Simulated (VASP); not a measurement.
A convergence study with VASP on HfB₂ (AlB2 type): a few settings are varied, all else stays as given below, so the limit is that of these other settings. The cell's lengths are 1 % over those of the tabulated start and one atom is moved, so it is off equilibrium.

```xyz
3
Lattice="1.5857 -2.7465 0.0000 1.5857 2.7465 0.0000 0.0000 0.0000 3.5148" Properties=species:S:1:pos:R:3 pbc="T T T"
Hf     0.0000     0.0000     0.0000
B      1.5857     0.9155     1.7574
B      1.6463    -0.9155     1.7574
```

Computed with PBE GGA, VASP's PBE PAW potentials (set 64) (plane waves; VASP 6.6.1). The last row used: 700 eV cut-off, 9×9×8 Γ-centred mesh, first-order Methfessel-Paxton smearing of 0.10 eV, potentials Hf_pv B.

| setting | E (eV/atom) | pressure (GPa) | largest force (eV/Å) | electronic steps |
|---|---|---|---|---|
| ALGO = Normal, EDIFF = 1E-2 | -8.7828 | -5.50 | 0.910 | 9 |
| ALGO = Normal, EDIFF = 1E-3 | -8.7827 | -5.68 | 0.905 | 10 |
| ALGO = Normal, EDIFF = 1E-4 | -8.7827 | -5.92 | 0.904 | 11 |
| ALGO = Normal, EDIFF = 1E-5 | -8.7827 | -5.87 | 0.905 | 12 |
| ALGO = Normal, EDIFF = 1E-6 | -8.7827 | -5.85 | 0.905 | 13 |
| ALGO = Normal, EDIFF = 1E-8 | -8.7827 | -5.85 | 0.905 | 14 |
| ALGO = Normal, EDIFF = 1E-9 | -8.7827 | -5.85 | 0.905 | 15 |
| ALGO = Fast, EDIFF = 1E-2 | -8.7830 | -4.72 | 0.907 | 10 |
| ALGO = Fast, EDIFF = 1E-3 | -8.7827 | -5.87 | 0.905 | 12 |
| ALGO = Fast, EDIFF = 1E-4 | -8.7827 | -5.87 | 0.905 | 12 |
| ALGO = Fast, EDIFF = 1E-5 | -8.7827 | -5.84 | 0.905 | 13 |
| ALGO = Fast, EDIFF = 1E-6 | -8.7827 | -5.84 | 0.905 | 14 |
| ALGO = Fast, EDIFF = 1E-7 | -8.7827 | -5.86 | 0.905 | 16 |
| ALGO = Fast, EDIFF = 1E-8 | -8.7827 | -5.85 | 0.905 | 17 |
| ALGO = Fast, EDIFF = 1E-9 | -8.7827 | -5.85 | 0.905 | 20 |
| ALGO = All, EDIFF = 1E-2 | -8.7824 | -6.34 | 0.906 | 11 |
| ALGO = All, EDIFF = 1E-3 | -8.7826 | -5.90 | 0.905 | 12 |
| ALGO = All, EDIFF = 1E-4 | -8.7827 | -5.87 | 0.905 | 14 |
| ALGO = All, EDIFF = 1E-5 | -8.7827 | -5.85 | 0.905 | 15 |
| ALGO = All, EDIFF = 1E-6 | -8.7827 | -5.85 | 0.905 | 17 |
| ALGO = All, EDIFF = 1E-7 | -8.7827 | -5.85 | 0.905 | 18 |
| ALGO = All, EDIFF = 1E-8 | -8.7827 | -5.85 | 0.905 | 19 |
| ALGO = All, EDIFF = 1E-9 | -8.7827 | -5.85 | 0.905 | 21 |

Left out are rungs that failed or repeat a setting and relaxations that didn't move; long series are thinned to 24 rows.

The compound is HfB2 in the AlB2 type structure. The cell was not relaxed at this level, it is distorted from the ideal structure.
